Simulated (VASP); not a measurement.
# LaHg (Fm-3m) in VASP: single point with PBE

Aim: the single point of LaHg with PBE.

All numbers are computed with VASP 6.6.1; they aren't measurements. Logs are shortened: lines on timing, memory, paths and dates and some standing lists are left out, and cuts for length are marked.

### 1 The cell of the first run

The structure is cubic, space group Fm-3m (No. 225). Conventional cell: a = 6.195 Å, b = 6.195 Å, c = 6.195 Å, α = 90.00°, β = 90.00°, γ = 90.00°. Within 4.1 Å of La (site symmetry m-3m) lie 6 Hg at 3.10 Å. Hg (site symmetry m-3m) has 6 La at 3.10 Å within 4.1 Å.

### 2 Single point, PBE

Input file INCAR:

```
SYSTEM = LaHg
  ALGO = Normal
  EDIFF = 1E-6
  ENCUT = 500
  GGA = PE
  GGA_COMPAT = .False.
  ISIF = 2
  ISMEAR = -1
  LASPH = .True.
  LCHARG = .False.
  LMAXMIX = 6
  LREAL = .False.
  LWAVE = .False.
  NBANDS = 18
  NELM = 200
  PREC = Accurate
  SIGMA = 0.1
```

Input file KPOINTS:

```
k-points
0
Gamma
  9 9 9
  0 0 0
```

Input file POSCAR:

```
LaHg
1.0
    0.0000000000      3.0973300000      3.0973300000
    3.0973300000      0.0000000000      3.0973300000
    3.0973300000      3.0973300000      0.0000000000
La Hg
1 1
Direct
    0.0000000000      0.0000000000      0.0000000000
    0.5000000000      0.5000000000      0.5000000000
```

Potentials or basis: VASP PAW PBE potentials, release 64 (La, Hg).

On the command line:

```console
cat potpaw_PBE.64/La/POTCAR potpaw_PBE.64/Hg/POTCAR > POTCAR
mpirun -np 1 vasp_std > vasp.out
```

OUTCAR:

```text
SYSTEM = LaHg
   EDIFF = 1E-6
   ENCUT = 500
   GGA = PE
   ISIF = 2
   ISMEAR = -1
   LASPH = .True.
   LREAL = .False.
   NELM = 200
   PREC = Accurate

 ion  position               nearest neighbor table
   1  0.000  0.000  0.000-   2 3.10   2 3.10   2 3.10   2 3.10   2 3.10   2 3.10
   2  0.500  0.500  0.500-   1 3.10   1 3.10   1 3.10   1 3.10   1 3.10   1 3.10

  LATTYP: Found a face centered cubic cell.
 ALAT       =     6.1946600000

  Lattice vectors:

 A1 = (   0.0000000000,   3.0973300000,   3.0973300000)
 A2 = (   3.0973300000,   0.0000000000,   3.0973300000)
 A3 = (   3.0973300000,   3.0973300000,   0.0000000000)

Analysis of symmetry for initial positions (statically):
=====================================================================
 Subroutine PRICEL returns:
 Original cell was already a primitive cell.

 Routine SETGRP: Setting up the symmetry group for a
 face centered cubic supercell.

 Subroutine GETGRP returns: Found 48 space group operations
 (whereof 48 operations were pure point group operations)
 out of a pool of 48 trial point group operations.

The static configuration has the point symmetry O_h .

Analysis of symmetry for dynamics (positions and initial velocities):
=====================================================================
 Subroutine PRICEL returns:
 Original cell was already a primitive cell.

 Routine SETGRP: Setting up the symmetry group for a
 face centered cubic supercell.

 Subroutine GETGRP returns: Found 48 space group operations
 (whereof 48 operations were pure point group operations)
 out of a pool of 48 trial point group operations.

The dynamic configuration has the point symmetry O_h .

 Subroutine INISYM returns: Found 48 space group operations
 (whereof 48 operations are pure point group operations),
 and found     1 'primitive' translations

----------------------------------------------------------------------------------------

                                     Primitive cell

  volume of cell :      59.4282

  direct lattice vectors                    reciprocal lattice vectors
     0.000000000  3.097330000  3.097330000    -0.161429360  0.161429360  0.161429360
     3.097330000  0.000000000  3.097330000     0.161429360 -0.161429360  0.161429360
     3.097330000  3.097330000  0.000000000     0.161429360  0.161429360 -0.161429360

  length of vectors
     4.380286093  4.380286093  4.380286093     0.279603854  0.279603854  0.279603854

  position of ions in fractional coordinates (direct lattice)
     0.000000000  0.000000000  0.000000000
     0.500000000  0.500000000  0.500000000

  ion indices of the primitive-cell ions
   primitive index   ion index
                 1           1
                 2           2

----------------------------------------------------------------------------------------

 KPOINTS: k-points

Automatic generation of k-mesh.
 Grid dimensions read from file:
 generate k-points for:    9    9    9

 Generating k-lattice:

  Cartesian coordinates                     Fractional coordinates (reciprocal lattice)
    -0.017936596  0.017936596  0.017936596     0.111111111  0.000000000  0.000000000
     0.017936596 -0.017936596  0.017936596     0.000000000  0.111111111  0.000000000
     0.017936596  0.017936596 -0.017936596     0.000000000  0.000000000  0.111111111

  Length of vectors
     0.031067095  0.031067095  0.031067095

  Shift w.r.t. Gamma in fractional coordinates (k-lattice)
     0.000000000  0.000000000  0.000000000

 Subroutine IBZKPT returns following result:
 ===========================================

 Found     35 irreducible k-points:

 Following reciprocal coordinates:
            Coordinates               Weight
  0.000000  0.000000  0.000000      1.000000
  0.111111  0.000000  0.000000      8.000000
  0.222222  0.000000  0.000000      8.000000
  0.333333  0.000000  0.000000      8.000000
  0.444444  0.000000  0.000000      8.000000
  0.111111  0.111111  0.000000      6.000000
[... 16 lines left out ...]
 -0.333333  0.333333  0.000000     12.000000
  0.444444  0.444444  0.000000      6.000000
 [... further k-points ...]
   k-points           NKPTS =     35   k-points in BZ     NKDIM =     35   number of bands    NBANDS=     18
   number of dos      NEDOS =    301   number of ions     NIONS =      2
   total plane-waves  NPLWV =  32768
   dimension x,y,z NGX =    32 NGY =   32 NGZ =   32
   dimension x,y,z NGXF=    64 NGYF=   64 NGZF=   64
   ions per type =               1   1
   NGX,Y,Z   is equivalent  to a cutoff of  12.15, 12.15, 12.15 a.u.
   NGXF,Y,Z  is equivalent  to a cutoff of  24.29, 24.29, 24.29 a.u.
 SYSTEM =  LaHg
   PREC   = accura    normal or accurate (medium, high low for compatibility)
   ISTART =      0    job   : 0-new  1-cont  2-samecut
   ICHARG =      2    charge: 1-file 2-atom 10-const
   ISPIN  =      1    spin polarized calculation?
   LNONCOLLINEAR =      F non collinear calculations
   LSORBIT =      F    spin-orbit coupling
   LASPH  =      T    aspherical Exc in radial PAW
   ENCUT  =  500.0 eV  36.75 Ry    6.06 a.u.   7.99  7.99  7.99*2*pi/ulx,y,z
   NELM   =    200;   NELMIN=  2; NELMDL= -5     # of ELM steps
   EDIFF  = 0.1E-05   stopping-criterion for ELM
   LREAL  =      F    real-space projection
   EDIFFG = 0.1E-04   stopping-criterion for IOM
   NSW    =      0    number of steps for IOM
   IBRION =     -1    ionic relax: 0-MD 1-quasi-New 2-CG
   NFREE  =      0    steps in history (QN), initial steepest desc. (CG)
   ISIF   =      2    stress and relaxation
   ISYM   =      2    0-nonsym 1-usesym 2-fastsym
   POTIM  = 0.5000    time-step for ionic-motion
   TEBEG  =    0.0;   TEEND  =   0.0 temperature during run
   PSTRESS=    0.0 pullay stress
   NELECT =      23.0000    total number of electrons
   NUPDOWN=      -1.0000    fix difference up-down
   EMIN   =  10.00;   EMAX   =-10.00  energy-range for DOS
   EFERMI =   0.00;   METHOD = LEGACY
   ISMEAR =    -1;   SIGMA  =   0.10  broadening in eV -4-tet -1-fermi 0-gaus
   EFERMI_NEDOS =   21; number of points for ismear=-14 and -15
   IALGO  =     38    algorithm
   IMIX   =      4    mixing-type and parameters
     AMIX     =   0.40;   BMIX     =  1.00
     AMIX_MAG =   1.60;   BMIX_MAG =  1.00
  volume/ion in A,a.u.               =      29.71       200.52
  Fermi-wavevector in a.u.,A,eV,Ry     =   1.193035  2.254510 19.365625  1.423333
  Thomas-Fermi vector in A             =   2.329059
   LORBIT       =      0    0 simple, 1 ext, 2 COOP (PROOUT), +10 PAW based schemes
   GGA     = PE    functional components
   LHFCALC =     F    Hartree Fock is set to
   AEXX    =    0.0000 exact exchange contribution
   IVDW    =     0    specifies the selected vdW correction
   LEPSILON=     F    determine dielectric tensor
   LRPA    =     F    only Hartree local field effects (RPA)
 non-spin polarized calculation
  energy-cutoff  :      500.00
  volume of cell :       59.43
 maximum number of plane-waves:      1528
   NGX = 15   NGY = 15   NGZ = 15

 number of electron      22.9999999 magnetization

 Free energy of the ion-electron system (eV)
  ---------------------------------------------------
  ext. energy  EPLUGINS =         0.00000000
  ---------------------------------------------------
  free energy    TOTEN  =        -5.41596026 eV

  energy without entropy =       -5.27130077  energy(sigma->0) =       -5.34363051

 E-fermi :   6.2472     XC(G=0): -10.1024

 val. band max:        6.2449831842   @ k =  -0.4444   0.3333   0.0000
 cond. band min:       6.2553067204   @ k =   0.2222   0.1111   0.0000
 fundamental gap:      0.0103235363
 Fermi energy:         6.2472400541

 k-point     1 :       0.0000    0.0000    0.0000
  band No.  band energies     occupation
      1     -26.6697      2.00000
      2     -10.2609      2.00000
      3     -10.2609      2.00000
      4     -10.2609      2.00000
      5      -1.7996      2.00000
      6      -1.7996      2.00000
[... 10 lines left out ...]
     17       8.2653      0.00000
     18       8.2783      0.00000

 k-point     2 :       0.1111    0.0000    0.0000
  band No.  band energies     occupation
      1     -26.6655      2.00000
      2     -10.3220      2.00000
      3     -10.2760      2.00000
      4     -10.2760      2.00000
      5      -1.7432      2.00000
      6      -1.7432      2.00000
[... 10 lines left out ...]
     17       8.1747      0.00000
     18       8.2813      0.00000

 k-point     3 :       0.2222    0.0000    0.0000
  band No.  band energies     occupation
      1     -26.6550      2.00000
      2     -10.4708      2.00000
      3     -10.3136      2.00000
      4     -10.3136      2.00000
      5      -1.5960      2.00000
      6      -1.5960      2.00000
[... 10 lines left out ...]
     17       8.2278      0.00000
     18       8.2846      0.00000

 k-point     4 :       0.3333    0.0000    0.0000
  band No.  band energies     occupation
      1     -26.6429      2.00000
      2     -10.6313      2.00000
      3     -10.3556      2.00000
      4     -10.3556      2.00000
      5      -1.4487      2.00000
      6      -1.4200      2.00000
[... 375 lines left out ...]
      4     -10.4051      2.00000
      5      -1.6026      2.00000
      6      -1.5229      2.00000
[... 10 lines left out ...]
     17       8.1598      0.00000
     18       8.1650      0.00000

 k-point    23 :      -0.3333    0.3333    0.0000
  band No.  band energies     occupation
      1     -26.6285      2.00000
      2     -10.5895      2.00000
      3     -10.5254      2.00000
      4     -10.4063      2.00000
      5      -1.5446      2.00000
      6      -1.4860      2.00000
[... 10 lines left out ...]
     17       8.1642      0.00000
     18       8.2058      0.00000

 k-point    24 :       0.4444    0.4444    0.0000
  band No.  band energies     occupation
      1     -26.6294      2.00000
      2     -10.6227      2.00000
      3     -10.3999      2.00000
      4     -10.3999      2.00000
      5      -1.7369      2.00000
      6      -1.6778      2.00000
[... 10 lines left out ...]
     17       8.1272      0.00000
     18       8.1864      0.00000

 [... further k-points ...]

------------------------ aborting loop because EDIFF is reached ----------------------------------------

  FORCE on cell =-STRESS in cart. coord.  units (eV):
  Direction    XX          YY          ZZ          XY          YZ          ZX
  --------------------------------------------------------------------------------------
  -------------------------------------------------------------------------------------
  Total        3.3029306      3.3029306      3.3029306     -0.0000000     -0.0000000      0.0000000
  in kB       89.0466518     89.0466518     89.0466518     -0.0000000     -0.0000000      0.0000000
  external PRESSURE =      89.0466518 kB  Pullay stress =       0.0000000 kB

 VOLUME and BASIS-vectors are now :
 -----------------------------------------------------------------------------
  energy-cutoff  :      500.00
  volume of cell :       59.43
      direct lattice vectors                 reciprocal lattice vectors
     0.000000000  3.097330000  3.097330000    -0.161429360  0.161429360  0.161429360
     3.097330000  0.000000000  3.097330000     0.161429360 -0.161429360  0.161429360
     3.097330000  3.097330000  0.000000000     0.161429360  0.161429360 -0.161429360

 POSITION                                       TOTAL-FORCE (eV/Angst)
 -----------------------------------------------------------------------------------
      0.00000      0.00000      0.00000         0.000000      0.000000     -0.000000
      3.09733      3.09733      3.09733        -0.000000     -0.000000      0.000000
 -----------------------------------------------------------------------------------
    total drift:                                0.000000     -0.000000      0.000000

  FREE ENERGIE OF THE ION-ELECTRON SYSTEM (eV)
  ---------------------------------------------------
  free  energy   TOTEN  =        -5.4159602622 eV

  energy  without entropy=       -5.2713007675  energy(sigma->0) =       -5.34363051
```

It took 51 s on 1 thread of Intel Xeon 8481C, shared host; peak memory 0.2 GiB.

What came out:

```yaml
Free_energy: -5.4160 eV
Pressure: 8.9 GPa
Band_gap_on_the_k_mesh: zero (an odd number of electrons rules out a gap without spin polarisation)
```

Levels at points of the mesh, in eV from the Fermi level:
```csv
k point,band 7,band 8,band 9,band 10,band 11,band 12,band 13,band 14,band 15,band 16
"(0.00, 0.00, 0.00)",-7.81,-7.81,-7.81,-6.78,1.39,1.39,1.39,1.52,1.85,1.85
```

Caveat: the cell stands under pressure; spin-orbit coupling is left out, which moves the levels of the heavy elements.
